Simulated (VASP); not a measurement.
Input:

```cif
data_CoTi
_chemical_formula_sum 'Ti1 Co1'
_space_group_name_H-M_alt 'Pm-3m'
_space_group_IT_number 221
_space_group_name_Hall '-P 4 2 3'
_cell_length_a 2.96584
_cell_length_b 2.96584
_cell_length_c 2.96584
_cell_angle_alpha 90.000
_cell_angle_beta 90.000
_cell_angle_gamma 90.000
loop_
_atom_site_label
_atom_site_type_symbol
_atom_site_symmetry_multiplicity
_atom_site_Wyckoff_symbol
_atom_site_fract_x
_atom_site_fract_y
_atom_site_fract_z
_atom_site_occupancy
Ti1 Ti 1 a 0.00000 0.00000 0.00000 1
Co1 Co 1 b 0.50000 0.50000 0.50000 1
```

All values below come from PBE GGA, VASP's PBE PAW potentials (set 64) (plane waves; VASP 6.6.1). Settings: 480 eV cut-off, 12×12×12 Γ-centred mesh, first-order Methfessel-Paxton smearing of 0.10 eV, potentials Ti_sv Co.

Each relaxation starts from this cell, which is not at zero pressure: at these settings it is already under 0.45 GPa, so the volume changes are counted from there. Other phases were not tried.

Q: The cell is relaxed at 1 GPa. What happens?

A: The volume per atom goes from 13.04 to 13.00 Å³ (-0.3 %), and the cell becomes a = 2.9628 Å, b = 2.9628 Å, c = 2.9628 Å, α = 90.00°, β = 90.00°, γ = 90.00°, space group Pm-3m.

Q: The cell is relaxed at 15 GPa. What happens?

A: The volume per atom goes from 13.04 to 12.16 Å³ (-6.8 %), and the cell becomes a = 2.8969 Å, b = 2.8969 Å, c = 2.8969 Å, α = 90.00°, β = 90.00°, γ = 90.00°, space group Pm-3m.

Failed runs are left out, and for metals the shear rows, which the mesh's noise covers.

The compound is TiCo in the CsCl type structure. The run is not spin-polarised, so no magnetic state was tried. The electron count is odd and the run is not spin-polarised, which forces a metal.
